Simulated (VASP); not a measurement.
Level of theory: PBE GGA, VASP's PBE PAW potentials (set 64) (plane waves; VASP).

Input for VASP

File POSCAR:
```
BAs
1
    0.0000000000     2.4214510000     2.4214510000
    2.4214510000     0.0000000000     2.4214510000
    2.4214510000     2.4214510000     0.0000000000
B As
1 1
Direct
  0.0000000000   0.0000000000   0.0000000000
  0.2500000000   0.2500000000   0.2500000000
```

### KPOINTS
```
kpoints
0
G
4 4 4
0 0 0
```

### INCAR
```
SYSTEM  =  BAs
PREC  =  Normal; ENCUT  =  500; LREAL  =  .FALSE.
LASPH  =  .TRUE.; NBANDS  =  725
EDIFF  =  1E-8; NELM  =  1; ALGO  =  Exact
ISMEAR  =  0; SIGMA  =  0.01
GGA  =  PE
LWAVE  =  .TRUE.; LCHARG  =  .FALSE.
LOPTICS  =  .TRUE.
```

POTCAR, in this order: B_GW As_GW (PBE.64 set). Program: vasp_std. Read from the step before: WAVECAR.

The run wrote:

### OUTCAR
```
 ion  position               nearest neighbor table
   1  0.000  0.000  0.000-   2 2.10   2 2.10   2 2.10   2 2.10
   2  0.250  0.250  0.250-   1 2.10   1 2.10   1 2.10   1 2.10
  LATTYP: Found a face centered cubic cell.
 ALAT       =     4.8429020000
 Subroutine PRICEL returns:
 Original cell was already a primitive cell.
 Subroutine GETGRP returns: Found 24 space group operations
The static configuration has the point symmetry T_d .
The dynamic configuration has the point symmetry T_d .
 Subroutine INISYM returns: Found 24 space group operations
 Subroutine IBZKPT returns following result:
 Found      8 irreducible k-points:

 Following reciprocal coordinates:
            Coordinates               Weight
  0.000000  0.000000  0.000000      1.000000
  0.250000  0.000000  0.000000      8.000000
  0.500000  0.000000  0.000000      4.000000
  0.250000  0.250000  0.000000      6.000000
  0.500000  0.250000  0.000000     24.000000
 -0.250000  0.250000  0.000000     12.000000
  0.500000  0.500000  0.000000      3.000000
 -0.250000  0.500000  0.250000      6.000000
   k-points           NKPTS =      8   k-points in BZ     NKDIM =      8   number of bands    NBANDS=    725
   number of dos      NEDOS =    301   number of ions     NIONS =      2
   total plane-waves  NPLWV =   8000
   dimension x,y,z NGX =    20 NGY =   20 NGZ =   20
   dimension x,y,z NGXF=    40 NGYF=   40 NGZF=   40
   ions per type =               1   1
   PREC   = normal    normal or accurate (medium, high low for compatibility)
   ISTART =      1    job   : 0-new  1-cont  2-samecut
   ICHARG =      0    charge: 1-file 2-atom 10-const
   ISPIN  =      1    spin polarized calculation?
   LNONCOLLINEAR =      F non collinear calculations
   LSORBIT =      F    spin-orbit coupling
   INIWAV =      1    electr: 0-lowe 1-rand  2-diag
   ENCUT  =  500.0 eV  36.75 Ry    6.06 a.u.   6.24  6.24  6.24*2*pi/ulx,y,z
   NELM   =      1;   NELMIN=  2; NELMDL=  0     # of ELM steps
   EDIFF  = 0.1E-07   stopping-criterion for ELM
...
```

File OSZICAR:
```
       N       E                     dE             d eps       ncg     rms          rms(c)
DIA:   1    -0.112431137353E+02   -0.11243E+02    0.00000E+00     0   0.000E+00
   1 F= -.11243114E+02 E0= -.11243114E+02  d E =0.000000E+00
 imaginary and real dielectric function
```

OUTCAR:
```


 plasma frequency squared (from intraband transitions) (eV^2)
  --------------------------------------------------------------------------------------
       0.000       0.000       0.000
       0.000       0.000       0.000
       0.000       0.000       0.000

 plasma frequency squared (from interband transitions, int dw w eps(2)(w)) (eV^2)
  --------------------------------------------------------------------------------------
     488.168       0.000      -0.000       0.000      -0.000       0.000
      -0.000      -0.000     488.168       0.000      -0.000      -0.000
      -0.000      -0.000      -0.000       0.000     488.168       0.000
```
(Selected blocks of OUTCAR.)

File OUTCAR:
```
 val. band max:        5.7552477420   @ k =   0.0000   0.0000   0.0000

 cond. band min:       7.2168851167   @ k =   0.5000   0.5000   0.0000



 k-point     1 :       0.0000    0.0000    0.0000
  band No.  band energies     occupation
      1      -9.2911      2.00000
      2       5.7552      2.00000
      3       5.7552      2.00000
      4       5.7552      2.00000
      5       8.9653      0.00000
      6       8.9653      0.00000
      7       8.9653      0.00000
      8       9.9040      0.00000
      9      15.1279      0.00000
     10      18.5188      0.00000
     11      18.5188      0.00000
     12      19.9419      0.00000
     13      19.9419      0.00000
     14      19.9419      0.00000
     15      24.3856      0.00000
     16      34.3121      0.00000
     17      34.3121      0.00000
     18      34.3121      0.00000
     19      40.2856      0.00000
     20      40.2856      0.00000
     21      40.2856      0.00000
     22      41.7427      0.00000
     23      41.7427      0.00000
     24      42.3123      0.00000
     25      42.3123      0.00000
     26      42.3123      0.00000
     27      52.9169      0.00000
     28      53.9638      0.00000
     29      53.9638      0.00000
     30      53.9638      0.00000
     31      56.5931      0.00000
     32      56.5931      0.00000
     33      56.5931      0.00000
     34      57.7022      0.00000
     35      57.7022      0.00000
     36      59.8746      0.00000
     37      61.3626      0.00000
     38      61.3626      0.00000
     39      61.3626      0.00000
     40      62.0744      0.00000
     41      62.0744      0.00000
     42      62.6546      0.00000
     43      62.6546      0.00000
     44      62.6546      0.00000
     45      63.8815      0.00000
     46      63.8815      0.00000
     47      63.8815      0.00000
     48      63.9077      0.00000
     49      63.9077      0.00000
     50      63.9077      0.00000
     51      69.4648      0.00000
     52      69.4648      0.00000
...
```

This step diagonalises the Hamiltonian once, starting from the orbitals of the step before, to get many empty bands. It doesn't iterate the density, so its total energy is only as good as the density that those orbitals give.

The compound is BAs in the zinc blende structure. This cell is one point of a volume scan, at 1.04 of the reference volume. The k-mesh is coarse (spacing up to 0.56 per Å, 2π included), so the numbers may not be converged in it. The interband plasma frequency squared is clearly above what the f-sum rule gives for eight valence electrons in this cell. That rule holds strictly only for all electrons together: with a frozen core (here with the filled 3d shell of As), the valence electrons alone can exceed it. The coarse k-mesh can shift the value too, so it shouldn't be read as a count of electrons.
